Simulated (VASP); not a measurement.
OSZICAR of a VASP run on PtTe₂ (1T layered):

File OSZICAR:
```
       N       E                     dE             d eps       ncg     rms          rms(c)
DAV:   1     0.102546629848E+03    0.10255E+03   -0.88677E+03  1216   0.116E+03
DAV:   2    -0.992821050590E+01   -0.11247E+03   -0.10989E+03  1543   0.205E+02
DAV:   3    -0.139053553562E+02   -0.39771E+01   -0.39538E+01  1410   0.428E+01
DAV:   4    -0.139602463907E+02   -0.54891E-01   -0.54884E-01  1762   0.528E+00
DAV:   5    -0.139607699468E+02   -0.52356E-03   -0.52355E-03  1445   0.408E-01    0.122E+01
DAV:   6    -0.137159065693E+02    0.24486E+00   -0.26623E+00  1242   0.148E+01    0.839E+00
DAV:   7    -0.135926830190E+02    0.12322E+00   -0.62534E-01  1214   0.804E+00    0.372E+00
DAV:   8    -0.135717129248E+02    0.20970E-01   -0.70809E-02  1312   0.214E+00    0.937E-01
DAV:   9    -0.135692121305E+02    0.25008E-02   -0.10767E-02  1354   0.985E-01    0.453E-01
DAV:  10    -0.135693635807E+02   -0.15145E-03   -0.13889E-03  1389   0.271E-01    0.847E-02
DAV:  11    -0.135693276119E+02    0.35969E-04   -0.23249E-04  1501   0.138E-01    0.408E-02
DAV:  12    -0.135693283373E+02   -0.72537E-06   -0.17848E-05  1326   0.336E-02    0.354E-02
DAV:  13    -0.135693281688E+02    0.16848E-06   -0.35487E-06  1366   0.121E-02
   1 F= -.13569328E+02 E0= -.13569487E+02  d E =-.135693E+02
       N       E                     dE             d eps       ncg     rms          rms(c)
DAV:   1    -0.135698365192E+02   -0.50818E-03   -0.11897E-02  1242   0.888E-01    0.146E-01
DAV:   2    -0.135695400891E+02    0.29643E-03   -0.29170E-03  1284   0.528E-01    0.942E-02
DAV:   3    -0.135694307250E+02    0.10936E-03   -0.35381E-04  1270   0.192E-01    0.429E-02
DAV:   4    -0.135694190545E+02    0.11670E-04   -0.52811E-05  1333   0.403E-02    0.186E-02
DAV:   5    -0.135694167728E+02    0.22817E-05   -0.13810E-05  1396   0.284E-02    0.203E-02
DAV:   6    -0.135694172906E+02   -0.51773E-06   -0.11080E-06   649   0.103E-02
   2 F= -.13569417E+02 E0= -.13569586E+02  d E =-.891218E-04
```

Problem. Which electronic solver shows in the log?

Solution. It is blocked Davidson (ALGO = Normal, or the opening steps of other solvers). The INCAR had ALGO = Normal.

Problem. Can the final energy be trusted as converged?

Solution. The run converged. It stopped with EDIFF = 1E-6, NELM = 100, NSW = 60 and EDIFFG = -0.02 after 2 ionic steps (PBE GGA, plane waves, VASP's PBE PAW potentials (set 64)).

The compound is PtTe2 in the 1T layered structure. This run relaxes it. Symmetry was kept, so distortions that lower it aren't found. The start is the result of an earlier pass.
